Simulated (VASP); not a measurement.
Calculation: PBE GGA, VASP's PBE PAW potentials (set 64) (plane waves; VASP).

A VASP calculation is set up with these files.

**KPOINTS**
```
Automatic mesh
0
gamma
  6 6 4
```

### POSCAR
```
PbI2
1
    2.3392206601    -4.0516492040     0.0000000000
    2.3392206601     4.0516492040     0.0000000000
    0.0000000000     0.0000000000     7.6708364337
Pb I
1 2
Direct
  0.0000000000   0.0000000000   0.0000000000
  0.3333330000   0.6666670000   0.2424428455
  0.6666670000   0.3333330000   0.7575571545
```

INCAR:
```
ALGO = Normal
EDIFF = 1E-7
EDIFFG = -0.01
ENCUT = 480
GGA = PE
IBRION = 2
ISIF = 3
ISMEAR = 0
LASPH = .TRUE.
LCHARG = .FALSE.
LMAXMIX = 4
LREAL = .FALSE.
LWAVE = .FALSE.
NELM = 100
NSW = 40
PREC = Accurate
PSTRESS = 50
SIGMA = 0.05
SYSTEM = PbI2
```

POTCAR, in this order: Pb_d I (PBE.64 set). Program: vasp_std.

Output

### OUTCAR
```
 ion  position               nearest neighbor table
   1  0.000  0.000  0.000-   2 3.28   3 3.28   3 3.28   2 3.28   3 3.28   2 3.28
   2  0.333  0.667  0.242-   1 3.28   1 3.28   1 3.28
   3  0.667  0.333  0.758-   1 3.28   1 3.28   1 3.28
  LATTYP: Found a hexagonal cell.
 ALAT       =     4.6784414679
 C/A-ratio  =     1.6396136376
 Subroutine PRICEL returns:
 Original cell was already a primitive cell.
 Subroutine GETGRP returns: Found 12 space group operations
The static configuration has the point symmetry D_3d.
The dynamic configuration has the point symmetry D_3d.
 Subroutine INISYM returns: Found 12 space group operations
 Subroutine IBZKPT returns following result:
 Found     24 irreducible k-points:

 Following reciprocal coordinates:
            Coordinates               Weight
  0.000000  0.000000  0.000000      1.000000
  0.166667 -0.000000  0.000000      6.000000
  0.333333  0.000000  0.000000      6.000000
  0.500000  0.000000  0.000000      3.000000
  0.166667  0.166667  0.000000      6.000000
  0.333333  0.166667  0.000000     12.000000
  0.333333  0.333333  0.000000      2.000000
  0.000000  0.000000  0.250000      2.000000
  0.166667 -0.000000  0.250000      6.000000
 -0.000000  0.166667  0.250000      6.000000
  0.333333  0.000000  0.250000      6.000000
  0.000000  0.333333  0.250000      6.000000
  0.500000  0.000000  0.250000      6.000000
  0.166667  0.166667  0.250000     12.000000
  0.333333  0.166667  0.250000     12.000000
 -0.166667  0.500000  0.250000     12.000000
  0.333333  0.333333  0.250000      4.000000
  0.000000  0.000000  0.500000      1.000000
  0.166667 -0.000000  0.500000      6.000000
  0.333333  0.000000  0.500000      6.000000
  0.500000  0.000000  0.500000      3.000000
  0.166667  0.166667  0.500000      6.000000
...
```

File OSZICAR:
```
...
       N       E                     dE             d eps       ncg     rms          rms(c)
DAV:   1    -0.105235975153E+02   -0.22006E+01   -0.21439E+02   910   0.143E+02    0.155E+01
DAV:   2    -0.843887071148E+01    0.20847E+01   -0.14935E+01  1100   0.539E+01    0.463E+00
DAV:   3    -0.801229799718E+01    0.42657E+00   -0.13733E+00  1112   0.144E+01    0.297E+00
DAV:   4    -0.794830243661E+01    0.63996E-01   -0.26860E-01  1248   0.578E+00    0.141E+00
DAV:   5    -0.794913756328E+01   -0.83513E-03   -0.20975E-02  1036   0.131E+00    0.605E-01
DAV:   6    -0.794958644645E+01   -0.44888E-03   -0.32272E-03  1268   0.628E-01    0.138E-01
DAV:   7    -0.794961672695E+01   -0.30281E-04   -0.20757E-04   966   0.113E-01    0.903E-02
DAV:   8    -0.794960499888E+01    0.11728E-04   -0.55784E-05  1042   0.790E-02    0.208E-02
DAV:   9    -0.794960628256E+01   -0.12837E-05   -0.69006E-06   890   0.208E-02    0.560E-03
DAV:  10    -0.794960705093E+01   -0.76837E-06   -0.66812E-07   984   0.601E-03    0.365E-03
DAV:  11    -0.794960702451E+01    0.26421E-07   -0.21168E-07   696   0.319E-03
   6 F= -.47920991E+01 E0= -.47920991E+01  d E =-.313636E+00
       N       E                     dE             d eps       ncg     rms          rms(c)
DAV:   1    -0.890888538499E+01   -0.95928E+00   -0.59874E+01   940   0.935E+01    0.511E+00
DAV:   2    -0.840460221920E+01    0.50428E+00   -0.30464E+00  1002   0.208E+01    0.234E+00
DAV:   3    -0.823610372110E+01    0.16850E+00   -0.46658E-01  1112   0.929E+00    0.843E-01
DAV:   4    -0.822445661290E+01    0.11647E-01   -0.35100E-02  1310   0.217E+00    0.755E-01
DAV:   5    -0.822324723355E+01    0.12094E-02   -0.30074E-03   942   0.436E-01    0.321E-01
DAV:   6    -0.822314036685E+01    0.10687E-03   -0.10301E-03  1300   0.395E-01    0.936E-02
DAV:   7    -0.822315271246E+01   -0.12346E-04   -0.62587E-05   898   0.650E-02    0.213E-02
DAV:   8    -0.822315507408E+01   -0.23616E-05   -0.68820E-06  1032   0.331E-02    0.117E-02
DAV:   9    -0.822315736096E+01   -0.22869E-05   -0.14250E-06   982   0.101E-02    0.377E-03
DAV:  10    -0.822315713885E+01    0.22210E-06   -0.51159E-08   614   0.231E-03    0.135E-03
DAV:  11    -0.822315711599E+01    0.22859E-07   -0.84546E-08   674   0.185E-03
   7 F= -.48531910E+01 E0= -.48531910E+01  d E =-.374728E+00
       N       E                     dE             d eps       ncg     rms          rms(c)
DAV:   1    -0.824148221415E+01   -0.18325E-01   -0.67017E+00   916   0.281E+01    0.171E+00
DAV:   2    -0.817687144862E+01    0.64611E-01   -0.33532E-01  1054   0.719E+00    0.650E-01
DAV:   3    -0.815966649910E+01    0.17205E-01   -0.61547E-02  1110   0.348E+00    0.291E-01
DAV:   4    -0.815955858041E+01    0.10792E-03   -0.25233E-03   952   0.381E-01    0.193E-01
DAV:   5    -0.815953265077E+01    0.25930E-04   -0.51929E-04  1038   0.220E-01    0.831E-02
DAV:   6    -0.815954733627E+01   -0.14686E-04   -0.64687E-05  1200   0.652E-02    0.239E-02
DAV:   7    -0.815954093987E+01    0.63964E-05   -0.11093E-05   876   0.333E-02    0.390E-03
DAV:   8    -0.815954037224E+01    0.56763E-06   -0.13500E-06  1058   0.118E-02    0.143E-03
DAV:   9    -0.815954045314E+01   -0.80895E-07   -0.12243E-07   510   0.329E-03
   8 F= -.48603695E+01 E0= -.48603695E+01  d E =-.381906E+00
       N       E                     dE             d eps       ncg     rms          rms(c)
DAV:   1    -0.954763575665E+01   -0.13881E+01   -0.41284E+01  1076   0.988E+01    0.590E+00
DAV:   2    -0.858083502465E+01    0.96680E+00   -0.20922E+00  1104   0.201E+01    0.248E+00
DAV:   3    -0.836830568177E+01    0.21253E+00   -0.72430E-01  1104   0.111E+01    0.730E-01
DAV:   4    -0.836548617870E+01    0.28195E-02   -0.17718E-02  1110   0.124E+00    0.708E-01
DAV:   5    -0.836406530964E+01    0.14209E-02   -0.40139E-03  1096   0.604E-01    0.273E-01
DAV:   6    -0.836403610074E+01    0.29209E-04   -0.55903E-04  1084   0.207E-01    0.510E-02
DAV:   7    -0.836405250448E+01   -0.16404E-04   -0.40272E-05   916   0.468E-02    0.944E-03
DAV:   8    -0.836405557269E+01   -0.30682E-05   -0.28141E-06   962   0.146E-02    0.390E-03
DAV:   9    -0.836405684600E+01   -0.12733E-05   -0.53329E-07   896   0.535E-03    0.246E-03
DAV:  10    -0.836405700255E+01   -0.15656E-06   -0.35099E-07   678   0.431E-03    0.113E-03
DAV:  11    -0.836405703711E+01   -0.34555E-07   -0.38069E-08   546   0.153E-03
   9 F= -.48071614E+01 E0= -.48071614E+01  d E =0.532080E-01
       N       E                     dE             d eps       ncg     rms          rms(c)
DAV:   1    -0.889100861494E+01   -0.52695E+00   -0.20329E+01  1076   0.595E+01    0.472E+00
DAV:   2    -0.834199630974E+01    0.54901E+00   -0.11941E+00  1106   0.166E+01    0.173E+00
DAV:   3    -0.824083295806E+01    0.10116E+00   -0.35788E-01  1106   0.782E+00    0.624E-01
DAV:   4    -0.823937007781E+01    0.14629E-02   -0.97898E-03  1118   0.881E-01    0.473E-01
DAV:   5    -0.823897087234E+01    0.39921E-03   -0.28050E-03  1092   0.592E-01    0.181E-01
DAV:   6    -0.823900914042E+01   -0.38268E-04   -0.29517E-04  1094   0.144E-01    0.340E-02
DAV:   7    -0.823901000418E+01   -0.86376E-06   -0.96583E-06  1004   0.240E-02    0.107E-02
DAV:   8    -0.823900897676E+01    0.10274E-05   -0.19461E-06   882   0.107E-02    0.207E-03
DAV:   9    -0.823900906479E+01   -0.88031E-07   -0.26462E-07   732   0.362E-03
  10 F= -.48699420E+01 E0= -.48699420E+01  d E =-.957247E-02
       N       E                     dE             d eps       ncg     rms          rms(c)
DAV:   1    -0.823753096020E+01    0.14780E-02   -0.14515E-03  1088   0.543E-01    0.378E-02
DAV:   2    -0.823749312028E+01    0.37840E-04   -0.78111E-05  1106   0.130E-01    0.148E-02
DAV:   3    -0.823748614461E+01    0.69757E-05   -0.25770E-05  1108   0.674E-02    0.471E-03
DAV:   4    -0.823748648575E+01   -0.34114E-06   -0.65011E-07  1098   0.716E-03    0.414E-03
DAV:   5    -0.823748690442E+01   -0.41866E-06   -0.13269E-07   442   0.445E-03    0.108E-03
DAV:   6    -0.823748706024E+01   -0.15582E-06   -0.66862E-08   454   0.288E-03    0.365E-04
DAV:   7    -0.823748705846E+01    0.17794E-08   -0.14243E-08   440   0.139E-03
  11 F= -.48699474E+01 E0= -.48699474E+01  d E =-.957797E-02
       N       E                     dE             d eps       ncg     rms          rms(c)
DAV:   1    -0.825140103617E+01   -0.13914E-01   -0.30387E-01   874   0.465E+00    0.365E-01
DAV:   2    -0.824793860230E+01    0.34624E-02   -0.98519E-03  1068   0.964E-01    0.217E-01
DAV:   3    -0.824641463210E+01    0.15240E-02   -0.30790E-03  1166   0.703E-01    0.672E-02
DAV:   4    -0.824634055565E+01    0.74076E-04   -0.29346E-04  1196   0.184E-01    0.461E-02
DAV:   5    -0.824633366894E+01    0.68867E-05   -0.35222E-05  1138   0.785E-02    0.143E-02
DAV:   6    -0.824633310557E+01    0.56338E-06   -0.10208E-05   930   0.346E-02    0.352E-03
DAV:   7    -0.824633349806E+01   -0.39249E-06   -0.80169E-07   898   0.665E-03    0.244E-03
DAV:   8    -0.824633355123E+01   -0.53172E-07   -0.45049E-08   470   0.253E-03
  12 F= -.48712665E+01 E0= -.48712665E+01  d E =-.131902E-02
       N       E                     dE             d eps       ncg     rms          rms(c)
DAV:   1    -0.826705741009E+01   -0.20724E-01   -0.58721E-01   874   0.644E+00    0.506E-01
DAV:   2    -0.826044324252E+01    0.66142E-02   -0.18822E-02  1032   0.131E+00    0.301E-01
DAV:   3    -0.825750879460E+01    0.29344E-02   -0.59859E-03  1168   0.934E-01    0.925E-02
DAV:   4    -0.825736714591E+01    0.14165E-03   -0.50866E-04  1196   0.245E-01    0.638E-02
DAV:   5    -0.825735428753E+01    0.12858E-04   -0.66018E-05  1196   0.111E-01    0.201E-02
DAV:   6    -0.825735339822E+01    0.88932E-06   -0.20117E-05   918   0.488E-02    0.475E-03
DAV:   7    -0.825735411586E+01   -0.71765E-06   -0.14928E-06   982   0.910E-03    0.342E-03
DAV:   8    -0.825735419680E+01   -0.80931E-07   -0.83105E-08   496   0.336E-03
  13 F= -.48720263E+01 E0= -.48720263E+01  d E =-.207883E-02
```

OUTCAR:
```
------------------------ aborting loop because EDIFF is reached ----------------------------------------
  FORCE on cell =-STRESS in cart. coord.  units (eV):
  Direction    XX          YY          ZZ          XY          YZ          ZX
  --------------------------------------------------------------------------------------
  Total        3.3889966      3.3889975      3.3661382      0.0000000      0.0000000     -0.0000000
  in kB       50.0541853     50.0541990     49.7165757      0.0000000      0.0000000     -0.0000000
  external PRESSURE =      -0.0583466 kB  Pullay stress =      50.0000000 kB
  volume of cell :      108.48
      direct lattice vectors                 reciprocal lattice vectors
     2.162106430 -3.744878700  0.000000000     0.231255961 -0.133515673 -0.000000000
     2.162106430  3.744878700 -0.000000000     0.231255961  0.133515673  0.000000000
     0.000000000 -0.000000000  6.698792135    -0.000000000  0.000000000  0.149280643
  FREE ENERGIE OF THE ION-ELECTRON SYSTEM (eV)
  ---------------------------------------------------
  free  energy   TOTEN  =        -8.2573541968 eV

  energy  without entropy=       -8.2573541968  energy(sigma->0) =       -8.25735420
  enthalpy is  TOTEN    =        -4.8720262781 eV   P V=        3.3853279187

 reached required accuracy - stopping structural energy minimisation
```
(Selected blocks of OUTCAR.)

File CONTCAR:
```
PbI2
   1.00000000000000
     2.1621064301113582   -3.7448787003658004    0.0000000000000000
     2.1621064301113582    3.7448787003658004   -0.0000000000000000
     0.0000000000000000   -0.0000000000000000    6.6987921353004749
  Pb              I
     1     2
Direct
     0.0000000000000000    1.0000000000000000    0.0000000000000000
     0.3333330000000032    0.6666669999999968    0.2903684576440296
     0.6666669999999968    0.3333330000000032    0.7096315423559705
```

Energy and stress use the plane-wave basis of the starting cell. Without a dispersion term in the relaxation, distances and binding between the weakly bound layers, chains or molecules are unreliable, and so is what depends on them.

The compound is PbI2 in the 1T layered structure. This run relaxes it under an external pressure of 5 GPa. Symmetry was kept, so distortions that lower it aren't found.
